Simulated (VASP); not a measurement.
Data:

```xyz
4
Lattice="1.5372 -2.6625 0.0000 1.5372 2.6625 0.0000 0.0000 0.0000 5.0471" Properties=species:S:1:pos:R:3 pbc="T T T"
Si     1.5372    -0.8875     2.5215
Si     1.5372     0.8875     5.0451
C      1.5372    -0.8875     4.4182
C      1.5372     0.8875     1.8947
```

The numbers are results of r2SCAN meta-GGA, VASP's PBE PAW potentials (set 64) (plane waves; VASP), not measurements. Run with 600 eV cut-off, 12×12×6 Γ-centred mesh, Gaussian smearing of 0.050 eV, potentials Si C.

Each row applies one change to this cell, which was relaxed at other settings and keeps the small stress of the first row; at a fixed cut-off the stress holds a Pulay part, so it need not integrate to ΔE exactly. Stress is in GPa, positive when the cell is compressed; gaps are those on the k-mesh, and 0.00 means metallic.

```json
[
 {"change": "none", "ΔE (meV/atom)": "0.0", "σxx": "-0.15", "σyy": "-0.15", "σzz": "-0.18", "largest shear component, with its sign (GPa)": "0.00", "gap (eV)": "2.66"},
 {"change": "isotropic strain of +0.5 %", "ΔE (meV/atom)": "1.6", "σxx": "-3.48", "σyy": "-3.48", "σzz": "-3.42", "largest shear component, with its sign (GPa)": "0.00", "gap (eV)": "2.68"},
 {"change": "isotropic strain of -0.5 %", "ΔE (meV/atom)": "1.7", "σxx": "3.41", "σyy": "3.41", "σzz": "3.27", "largest shear component, with its sign (GPa)": "0.00", "gap (eV)": "2.64"},
 {"change": "isotropic strain of +1.0 % with the ions relaxed", "ΔE (meV/atom)": "6.3", "σxx": "-6.60", "σyy": "-6.60", "σzz": "-6.50", "largest shear component, with its sign (GPa)": "0.00", "gap (eV)": "2.70"},
 {"change": "isotropic strain of -1.0 % with the ions relaxed", "ΔE (meV/atom)": "6.9", "σxx": "7.18", "σyy": "7.18", "σzz": "6.97", "largest shear component, with its sign (GPa)": "0.00", "gap (eV)": "2.61"},
 {"change": "isotropic strain of +1.5 % with the ions relaxed", "ΔE (meV/atom)": "14.1", "σxx": "-9.53", "σyy": "-9.53", "σzz": "-9.36", "largest shear component, with its sign (GPa)": "0.00", "gap (eV)": "2.73"},
 {"change": "isotropic strain of -1.5 % with the ions relaxed", "ΔE (meV/atom)": "15.6", "σxx": "11.20", "σyy": "11.20", "σzz": "10.89", "largest shear component, with its sign (GPa)": "0.00", "gap (eV)": "2.59"},
 {"change": "isotropic strain of +2.0 % with the ions relaxed", "ΔE (meV/atom)": "24.8", "σxx": "-12.28", "σyy": "-12.28", "σzz": "-12.02", "largest shear component, with its sign (GPa)": "0.00", "gap (eV)": "2.74"},
 {"change": "isotropic strain of -2.0 % with the ions relaxed", "ΔE (meV/atom)": "?", "σxx": "?", "σyy": "?", "σzz": "?", "largest shear component, with its sign (GPa)": "?", "gap (eV)": "?"},
 {"change": "isotropic strain of +2.5 % with the ions relaxed", "ΔE (meV/atom)": "38.2", "σxx": "-14.84", "σyy": "-14.84", "σzz": "-14.52", "largest shear component, with its sign (GPa)": "0.00", "gap (eV)": "2.77"},
 {"change": "isotropic strain of -2.5 % with the ions relaxed", "ΔE (meV/atom)": "44.6", "σxx": "20.02", "σyy": "20.02", "σzz": "19.49", "largest shear component, with its sign (GPa)": "0.00", "gap (eV)": "2.54"},
 {"change": "isotropic strain of +3.0 % with the ions relaxed", "ΔE (meV/atom)": "?", "σxx": "?", "σyy": "?", "σzz": "?", "largest shear component, with its sign (GPa)": "?", "gap (eV)": "?"},
 {"change": "isotropic strain of -3.0 % with the ions relaxed", "ΔE (meV/atom)": "65.1", "σxx": "24.84", "σyy": "24.84", "σzz": "24.18", "largest shear component, with its sign (GPa)": "0.00", "gap (eV)": "2.51"}
]
```

**Question.** Some entries are withheld; supply them.

**Answer.** 
- isotropic strain of +3.0 % with the ions relaxed, ΔE (meV/atom): 54.3
- isotropic strain of +3.0 % with the ions relaxed, σxx: -17.23
- isotropic strain of +3.0 % with the ions relaxed, σyy: -17.23
- isotropic strain of +3.0 % with the ions relaxed, σzz: -16.86
- isotropic strain of +3.0 % with the ions relaxed, largest shear component, with its sign (GPa): 0.00
- isotropic strain of +3.0 % with the ions relaxed, gap (eV): 2.79
- isotropic strain of -2.0 % with the ions relaxed, ΔE (meV/atom): 28.2
- isotropic strain of -2.0 % with the ions relaxed, σxx: 15.48
- isotropic strain of -2.0 % with the ions relaxed, σyy: 15.48
- isotropic strain of -2.0 % with the ions relaxed, σzz: 15.06
- isotropic strain of -2.0 % with the ions relaxed, largest shear component, with its sign (GPa): 0.00
- isotropic strain of -2.0 % with the ions relaxed, gap (eV): 2.56

Failed runs are left out, and for metals the shear rows, which the mesh's noise covers.

The compound is SiC in the wurtzite structure, the rare 2H polytype.
